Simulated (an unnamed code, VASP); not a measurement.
# SbSBr (1T-SbSBr, 1 layer): VASP beside the unnamed code

One calculation is typed for both programs; each brings its own data sets. How far apart do they land? Of the first pair: The structure shown is the start of the unnamed-code relaxation below; VASP solves that cell, so the two are compared at the walk's first step.

Method: plane waves, with VASP 6.6.1 beside it; PBE, in the unnamed code.

## 1. The structure

The cell holds 3 atoms: 1 Br, 1 Sb and 1 S. Cell: a = 4.056 Å, b = 4.056 Å, c = 17.802 Å, α = 90.0°, β = 90.0°, γ = 120.0°. Vacuum lies along c.

## 2. The unnamed code: relaxation, PBE

The unnamed code runs on its default PAW (the set named soft_2) files.

The two programs are compared at the cell with which this relaxation starts, whose forces are those of its first step.

Contents of input.yaml:

```yaml
crystal:
  lattice:
    - [4.05625, 0.0, 0.0]
    - [-2.028125, 3.5128155441, 0.0]
    - [0.0, 0.0, 17.8017541666]
  atoms:
    - { symbol: Br, position: [0.6666666667, 0.3333333333, 0.4213067954] }
    - { symbol: Sb, position: [0.0, 0.0, 0.5106974926] }
    - { symbol: S, position: [0.3333333333, 0.6666666667, 0.5786932046] }
kpoints:
  mp_grid: { grid: [12, 12, 1] }
hamiltonian:
  xc: pbe
scf:
  occupations: { method: fermi_dirac, width: 0.05 }
  convergence: { dr2_threshold: 1.0e-08 }
efield:
  axis: 3
  dipole_correction: true
  ramp_position: 0.97
  ramp_width: 0.04
relax:
  f_tol: 0.01
  cell: { fix: [c, alpha, beta] }
output:
  write_potential: true
  write_density: true
  volumetric_format: npy
```

Run with:

```bash
$ dft run input.yaml --threads 2 --pin off --max-ram 4096MiB --backend cpu --events-out ev --progress --plain --runs-dir out
```

Numbers of over 12 decimals in the logs are rounded to 6 here.

The log of the run:

```text
Warning: relax.cell: scf.convergence.dr2_threshold = 1e-8 eV is looser than the 3e-10 eV advised for a relaxation that steers and ends on the stress (1e-10 eV for each atom of the cell: 3). What an SCF threshold leaves in a stress goes as its square root, and in the free energy as the threshold itself, and one threshold admits the most on a small cell: [figures from the program's tests cut] Set scf.convergence.dr2_threshold to 3e-10 eV or tighter. The threshold is an SCF's pass mark: one that does not reach it within its budget of iterations ends unconverged, or closes short of it on a stop that the run arms, and scf.convergence.dr2_threshold's page says what that costs each kind of run
Engine: dft, x86_64-unknown-linux-gnu
Pseudopotentials: kind: paw
Pseudopotential: Br, paw, valence charge 7, recommended cutoff 420 eV (normal), Br.paw
Pseudopotential: Sb, paw, valence charge 15, recommended cutoff 420 eV (normal), Sb.paw
Pseudopotential: S, paw, valence charge 6, recommended cutoff 420 eV (normal), S.paw
Functional definition: PBE
  parameter kappa = 0.804
  parameter beta = 0.066725
  exchange = pbe_x(kappa = kappa, mu = beta*pi^2/3)
  correlation = pbe_c(beta = beta)
Crystal: 3 atoms, lattice volume = 253.655 Å³
Basis set: ecut = 420 eV, 4931 PW (Γ), exchange–correlation on 60×60×240 points (8 copies of the dense FFT grid, shifted against one another)
Bands: 18, of which v1, the nominal top of the filled ones, is band 14 counted from 1 (13 counted from 0)
Symmetry: 6 space group operations
Space group: P3m1 (ITA 156), of the structure as read, at distance tolerance 6.3e-5 Å
k-points: 19 of 144 (time reversal used)
Non-local potential: Br, projectors of the file, l = 0: 2, l = 1: 2, l = 2: 2
Non-local potential: Sb, projectors of the file, l = 0: 2, l = 1: 2, l = 2: 2, l = 3: 2
Non-local potential: S, projectors of the file, l = 0: 2, l = 1: 2, l = 2: 2
PAW form: soft (Blöchl's): semilocal exchange-correlation on the pseudo side does not see the compensation charge
PAW one-centre angular grid: Br, 110 points (default); XC on 64 Gauss nodes
PAW one-centre angular grid: Sb, 590 points (default); XC on 64 Gauss nodes
PAW one-centre angular grid: S, 110 points (default); XC on 64 Gauss nodes
Initial density: superposition of atomic densities (neutral atoms: chi_scale 0, normalization atom), corrected by the library's trained network
Initial wavefunctions: pseudopotential atomic-orbital guess
Functional: x = pbe(κ = 0.804, μ = 0.219515), c = pbe(β = 0.066725)
SCF iter   1: F=—  HF=-10170.595715 eV  |F-HF|=—  |Δ(HF+E_count)|=         —  Δρ=1.16e-3  dr2=1.25e-2  ethr=1.77e-3  p=-0.017 e·Å  D=-1.19e-2 V/Å  ΔV_dip=0.21 eV  dr2_dipole=2.94e-4  V_vac-E_F(+/−)=5.26/5.05 eV  ⟨swp⟩=8.6  Hψ=2237  notcnv=0
efield: sawtooth ramp at fractional position 0.9700 (set: `efield.ramp_position`, or a place that a band, a saddle search or an elastic batch's reference lends), width 0.0400; the density the first Hamiltonian is built on has a dipole p = -0.017 e·Å; the dipole correction subtracts the counter field D = -1.19e-2 V/Å, which shifts the + side's vacuum level by +0.21 eV against the − side's; the planar-averaged density in the ramp window peaks in size at 1.8e-5 e/Å³
preconditioner: auto → Resta (q_TF=auto, 1.890 Å⁻¹)  ε∞=2.0  [insulator: Δε(μ)=0.727 eV  Ē_g=9.715 eV  σ=0.050 eV  W_gap=1.00  n_scr=28 (ndim 8)  ℏωp=9.9 eV  f_vac=0.650  D(μ)=0.00/eV (n_scr^D=0)  ε∞_Penn≈2.0  vacuum switching on, ρ_ref=6.8e-3 e/Å³]
SCF iter   2: F=—  HF=-10170.594523 eV  |F-HF|=—  |Δ(HF+E_count)|=   1.19e-3  Δρ=5.98e-4  dr2=1.46e-3  ethr=4.47e-5  p=-0.029 e·Å  D=-2.04e-2 V/Å  ΔV_dip=0.36 eV  dr2_dipole=7.31e-5  V_vac-E_F(+/−)=5.50/5.14 eV  ⟨swp⟩=2.7  Hψ=829  notcnv=0
SCF iter   3: F=—  HF=-10170.594855 eV  |F-HF|=—  |Δ(HF+E_count)|=   3.32e-4  Δρ=2.69e-4  dr2=3.88e-4  ethr=5.21e-6  p=-0.035 e·Å  D=-2.49e-2 V/Å  ΔV_dip=0.44 eV  dr2_dipole=8.98e-9  V_vac-E_F(+/−)=5.59/5.15 eV  ⟨swp⟩=2.5  Hψ=491  notcnv=0
SCF iter   4: F=—  HF=-10170.595242 eV  |F-HF|=—  |Δ(HF+E_count)|=   3.87e-4  Δρ=1.79e-4  dr2=5.52e-4  ethr=1.39e-6  p=-0.036 e·Å  D=-2.59e-2 V/Å  ΔV_dip=0.46 eV  dr2_dipole=1.42e-4  V_vac-E_F(+/−)=5.66/5.20 eV  ⟨swp⟩=3.4  Hψ=763  notcnv=0
SCF iter   5: F=—  HF=-10170.595176 eV  |F-HF|=—  |Δ(HF+E_count)|=   6.53e-5  Δρ=7.25e-5  dr2=5.67e-5  ethr=1.39e-6  p=-0.039 e·Å  D=-2.80e-2 V/Å  ΔV_dip=0.50 eV  dr2_dipole=1.15e-5  V_vac-E_F(+/−)=5.68/5.18 eV  ⟨swp⟩=1.9  Hψ=390  notcnv=0
[...]
SCF iter   5: F=-10170.925646 eV  HF=-10170.925646 eV  |F-HF|=9.73e-10  |Δ(HF+E_count)|=   1.80e-9  Δρ=1.03e-6  dr2=2.13e-9  ethr=3.57e-11  p=0.008 e·Å  D=6.20e-3 V/Å  ΔV_dip=-0.11 eV  dr2_dipole=1.35e-10  V_vac-E_F(+/−)=5.41/5.52 eV  ⟨swp⟩=9.9  Hψ=2272  notcnv=0
SCF 7 converged in 5 iterations: F = -10170.925646 eV  dr2 = 2.13e-9
relax step   7: F+E_penalty+E_count = -10170.92564604 eV  Δ(F+E_penalty+E_count) = -8.066e-6 eV  max|allowed force component| = 1.470e-4 eV/Å  Δτ_max = 0.0011 Å  P = -0.000 GPa  Ω = 245.539 Å³  energy of the carried Pulay correction = +3.419e-4 eV  fix = [c, alpha, beta]  reactions: c -0.000 GPa  (5 SCF iters, accepted)
Basis set: ecut = 420 eV, 4823 PW (Γ), exchange–correlation on 54×54×240 points (8 copies of the dense FFT grid, shifted against one another)
Initial wavefunctions: pseudopotential atomic-orbital guess (no wavefunctions were taken with the density)
iter 1 solved again at ethr=3.31e-6 eV; its pass at ethr=3.10e-3 eV (dr2=9.28e-4 eV) is discarded
SCF iter   1: F=—  HF=-10170.925271 eV  |F-HF|=—  |Δ(HF+E_count)|=         —  Δρ=1.35e-5  dr2=6.78e-8  ethr=3.31e-6  p=0.008 e·Å  D=6.20e-3 V/Å  ΔV_dip=-0.11 eV  dr2_dipole=2.18e-9  V_vac-E_F(+/−)=5.41/5.52 eV  ⟨swp⟩=3.0  Hψ=3152  notcnv=0
efield: sawtooth ramp at fractional position 0.9700 (set: `efield.ramp_position`, or a place that a band, a saddle search or an elastic batch's reference lends), width 0.0400; the density the first Hamiltonian is built on has a dipole p = 0.008 e·Å; the dipole correction subtracts the counter field D = 6.20e-3 V/Å, which shifts the + side's vacuum level by -0.11 eV against the − side's; the planar-averaged density in the ramp window peaks in size at 7.1e-8 e/Å³
eigensolver tolerance schedule: the retry pair's looser diagonalisation over-reported the residual by 13678.01 of it (diagonalisation noise at an unbounded share of the residual, at the tolerance the schedule requests for it); recorded, not acted on — ethr = c·dr2/N_el stays at c = 1.0e-1
preconditioner: auto → Resta (q_TF=auto, 1.900 Å⁻¹)  ε∞=2.2  [insulator: Δε(μ)=1.409 eV  Ē_g=9.184 eV  σ=0.050 eV  W_gap=1.00  n_scr=28 (ndim 8)  ℏωp=10.1 eV  f_vac=0.623  D(μ)=0.00/eV (n_scr^D=0)  ε∞_Penn≈2.2  vacuum switching on, ρ_ref=6.1e-3 e/Å³]
SCF iter   2: F=—  HF=-10170.925311 eV  |F-HF|=—  |Δ(HF+E_count)|=   3.96e-5  Δρ=8.09e-6  dr2=1.08e-7  ethr=2.42e-10  p=0.008 e·Å  D=6.21e-3 V/Å  ΔV_dip=-0.11 eV  dr2_dipole=2.56e-8  V_vac-E_F(+/−)=5.41/5.52 eV  ⟨swp⟩=4.1  Hψ=1013  notcnv=0
SCF iter   3: F=—  HF=-10170.925311 eV  |F-HF|=—  |Δ(HF+E_count)|=   3.96e-8  Δρ=5.24e-6  dr2=1.02e-7  ethr=2.42e-10  p=0.008 e·Å  D=6.18e-3 V/Å  ΔV_dip=-0.11 eV  dr2_dipole=2.57e-8  V_vac-E_F(+/−)=5.41/5.52 eV  ⟨swp⟩=2.4  Hψ=500  notcnv=0
SCF iter   4: F=-10170.925311 eV  HF=-10170.925311 eV  |F-HF|=6.55e-10  |Δ(HF+E_count)|=   1.73e-8  Δρ=9.52e-7  dr2=1.05e-9  ethr=3.57e-11  p=0.008 e·Å  D=6.19e-3 V/Å  ΔV_dip=-0.11 eV  dr2_dipole=1.03e-10  V_vac-E_F(+/−)=5.41/5.52 eV  ⟨swp⟩=9.4  Hψ=2762  notcnv=0
SCF 8 converged in 4 iterations: F = -10170.925311 eV  dr2 = 1.05e-9
relax step   8: F+E_penalty+E_count = -10170.92531102 eV  Δ(F+E_penalty+E_count) = +3.350e-4 eV  max|allowed force component| = 6.828e-5 eV/Å  Δτ_max = 0.0000 Å  P = -0.000 GPa  Ω = 245.539 Å³  fix = [c, alpha, beta]  reactions: c -0.000 GPa  stress off target by 1.44e-4 GPa on what of the cell is left free  SCF on the basis re-selected at this cell (its energy is not comparable with the rows above)  (4 SCF iters)
basis re-selected at this cell: Δ(F+E_penalty+E_count) = +3.350e-4 eV, ΔP = +0.000 GPa vs the last step (what re-selecting the basis moved, of the pressure what is left beyond the Pulay correction that the steps carried, after the strain that the cell walked since its last selection, with what the two solves' SCF thresholds leave and, on support functions, any second-order correction that the steps lacked; it is no measure of the basis error at this ecutwfc). The dense FFT grid was sized anew with the basis: this SCF ran on 27×27×120 points, the steps before it on 30×30×120, so part of this shift can come from that change (see relax.cell in the input reference). [rest of the remark cut]
WARN: The output density's exchange-correlation potential varies sharply where the density is thin. Do not read a vacuum level from v_tot or v_xc, or from such a field of the output density. On a cell that repeats whose density bears no net charge and no dipole along the vacuum's axis use v_es (v_loc + v_h of the components); under efield.dipole_correction with no amplitude use v_es + v_field, which holds any externa [...]
SCF converged after 4 iterations
Free energy (F): -10170.925311 eV
Harris-Foulkes:  -10170.925311 eV  (|F-HF|=6.55e-10)
Internal energy: -10170.925311 eV  (E = F + TS)
E sigma→0 (E₀):  -10170.925311 eV
Entropy (-TS):   -0.000000 eV (-0.000 meV/atom)
Fermi energy:    -1.493400 eV
Dipole field:    D = 0.006204 V/Å  (p = 0.008418 e·Å, saw-weighted, corrected)
Work function:   Φ+ = 5.4077 eV   Φ− = 5.5182 eV
Levels:          The Fermi level and band energies are counted from a zero that moves with the ramp; work functions are not
--- Per-component energies (eV) ---
  E_band       = -448.836909
  E_kinetic    = 443.168396
  E_local      = -10728.607578  (includes V_loc(G=0)·N_el)
  E_nonlocal   = 459.335177
  E_hartree    = 5084.199671
  E_xc         = -498.452111
  E_vxc        = -284.899427  (∫ρ·V_xc dr)
  E_paw        = -7419.664552  (= ΣΔE_a)
  E_vpaw       = -506.191488  (= ΣTr[D̂ρ^β])
  E_aug_tail   = -0.000000  (compensation charges beyond the density's cutoff)
  E_efield     = 0.000026  (sawtooth field / dipole correction)
  E_vefield    = -0.041360  (∫n·V_field dr)
  E_ewald      = 2489.095661
  E_smearing   = -0.000000  (= −TS)
  E_closure    = 0.000000  (closes the sum)
  Σ components = -10170.925311   (vs F -10170.925311, Δ=0.00e0)
--- Forces (eV/Å), atoms counted from 1 ---
  atom   1  Br     0.00000000     0.00000000     0.00003018
  atom   2  Sb     0.00000000     0.00000000     0.00003728
  atom   3  S      0.00000000     0.00000000    -0.00006869
  max |Σ_I F_I| component: 1.24e-6 eV/Å
--- Stress (GPa, compression-positive) ---
       -0.000144      -0.000000       0.000000
        0.000000      -0.000144       0.000000
        0.000000       0.000000      -0.000121
  P = ⅓ Tr σ = -0.0001 GPa (-0.001 kbar)
--- Band table (eV; the first three rows and the last of 19) ---
  k-point 0: bands = [... 10 lower, -4.0362, -3.5418, -3.5418, -2.7753, -0.8683, 0.2926, 0.2926, 3.4210]
  k-point 1: bands = [... 10 lower, -4.1028, -3.7542, -3.5154, -2.5092, -0.6142, 0.2714, 0.4074, 3.5326]
  k-point 2: bands = [... 10 lower, -4.3743, -3.9456, -3.5160, -2.2899, -0.3126, 0.5722, 0.6871, 3.7389]
  k-point 18: bands = [... 10 lower, -5.8111, -4.1133, -3.8874, -2.5452, 1.0213, 1.3143, 1.7662, 5.1900]
--- Relaxed structure (7 steps of the walk, 7 accepted, 1 SCFs on fresh bases) ---
  F+E_penalty+E_count = -10170.92531102 eV   max|allowed force component| = 6.828e-5 eV/Å   (the final SCF, on the basis selected at the relaxed cell)
  cell:  # Å, volume = 245.5391 Å³
    - [3.990833, 0, 0]
    - [-1.995417, 3.456163, 0]
    - [0, 0, 17.8017541666]
  atoms:
    - { symbol: Br, position: [0.666667, 0.333333, 0.405264] }
    - { symbol: Sb, position: [1.05567394584128e-18, 0, 0.513947] }
    - { symbol: S, position: [0.333333, 0.666667, 0.591486] }
```

The job ended after 9.4 s (2 threads of AMD EPYC 9R45 (Zen 5), shared host; peak memory 0.55 GiB).

## 3. VASP: single point, PBE, start cell, pair 1

The same cell, functional, mesh and smearing now go to VASP, with its own data sets.

Lines of VASP's logs that name or quote its potential files are left out.

Contents of INCAR:

```
SYSTEM = SbSBr
PREC = Accurate
ENCUT = 400
EDIFF = 1E-06
NELM = 120
ISMEAR = -1
SIGMA = 0.05
LREAL = .FALSE.
ALGO = Normal
GGA = PE
NBANDS = 15
LORBIT = 11
LWAVE = .FALSE.
LCHARG = .FALSE.
ISIF = 2
LDIPOL = .TRUE.
IDIPOL = 3
DIPOL = 0.5 0.5 0.504
LVHAR = .TRUE.
LASPH = .TRUE.
GGA_COMPAT = .FALSE.
EFERMI = MIDGAP
NELMDL = -8
```

Contents of POSCAR:

```
SbSBr
1.0
    4.0562500000      0.0000000000      0.0000000000
   -2.0281250000      3.5128160000      0.0000000000
    0.0000000000      0.0000000000     17.8017540000
Br Sb S
1 1 1
Direct
    0.6666667141      0.3333334282      0.4213067993
    0.0000000000      0.0000000000      0.5106974852
    0.3333332859      0.6666665718      0.5786932007
```

Contents of KPOINTS:

```
Automatic mesh
0
Gamma
12 12 1
0 0 0
```

PAW data sets: Br, Sb and S (PBE family, release 64).

Run with:

```bash
$ mpirun -np 1 vasp_std
```

The log of the run:

```text
[banner, memory and clock lines left out]
running    1 mpi-ranks, on    1 nodes
 distrk:  each k-point on    1 cores,    1 groups
 distr:  one band on    1 cores,    1 groups

 POSCAR found type information on POSCAR BrSbS
 POSCAR found :  3 types and       3 ions
 LDA part: xc-table for (Slater+PW92), standard interpolation
 POSCAR, INCAR and KPOINTS ok, starting setup
 FFT: planning ... GRIDC
 FFT: planning ... GRID_SOFT
 FFT: planning ... GRID
 WAVECAR not read
 entering main loop
       N       E                     dE             d eps       ncg     rms          rms(c)
DAV:   1     0.128433790505E+03    0.12843E+03   -0.50401E+03   570   0.697E+02
DAV:   2     0.571278408519E+01   -0.12272E+03   -0.11694E+03   964   0.144E+02
DAV:   3    -0.109659106155E+02   -0.16679E+02   -0.16511E+02   717   0.656E+01
DAV:   4    -0.113329506194E+02   -0.36704E+00   -0.36669E+00   717   0.122E+01
DAV:   5    -0.113396737915E+02   -0.67232E-02   -0.67226E-02   795   0.171E+00
DAV:   6    -0.113399333251E+02   -0.25953E-03   -0.25953E-03   761   0.343E-01
DAV:   7    -0.113399453939E+02   -0.12069E-04   -0.12063E-04   851   0.673E-02
DAV:   8    -0.113399457275E+02   -0.33353E-06   -0.33371E-06   658   0.984E-03    0.712E+00
DAV:   9    -0.107738811184E+02    0.56606E+00   -0.13963E+00   802   0.704E+00    0.505E+00
DAV:  10    -0.107725882300E+02    0.12929E-02   -0.49695E-01   766   0.426E+00    0.218E+00
DAV:  11    -0.107709189446E+02    0.16693E-02   -0.96278E-02   745   0.184E+00    0.529E-01
DAV:  12    -0.107695239638E+02    0.13950E-02   -0.81593E-03   738   0.622E-01    0.323E-01
DAV:  13    -0.107699534193E+02   -0.42946E-03   -0.18779E-03   752   0.244E-01    0.102E-01
DAV:  14    -0.107700384753E+02   -0.85056E-04   -0.48022E-04   787   0.130E-01    0.418E-02
DAV:  15    -0.107701892651E+02   -0.15079E-03   -0.10737E-04   752   0.641E-02    0.963E-03
DAV:  16    -0.107702287799E+02   -0.39515E-04   -0.10747E-05   816   0.201E-02    0.940E-03
DAV:  17    -0.107703198220E+02   -0.91042E-04   -0.18090E-05   752   0.177E-02    0.111E-02
DAV:  18    -0.107703678883E+02   -0.48066E-04   -0.10601E-05   766   0.130E-02    0.912E-03
DAV:  19    -0.107703900394E+02   -0.22151E-04   -0.44212E-06   703   0.757E-03    0.434E-03
DAV:  20    -0.107703947992E+02   -0.47598E-05   -0.11397E-06   688   0.376E-03    0.203E-03
DAV:  21    -0.107703957728E+02   -0.97366E-06   -0.22152E-07   614   0.174E-03
   1 F= -.10770396E+02 E0= -.10770383E+02  d E =-.256604E-04
```

[end of part 1 of 2]

[Lines on the potential files, build, host, timing and source positions are cut from VASP's logs without a mark.]

[Logs are printed without paths, hosts, clocks, repeated set-up lines and the standing remarks that a program may print on its own settings, such as how far it seeks lower states.]

[Hosts, paths, dates, database ids (printed as entryN), source tags and the programs' standing remarks are cut or masked in the printed files.]

[VASP runs that did not converge can be left out without a line of their own.]
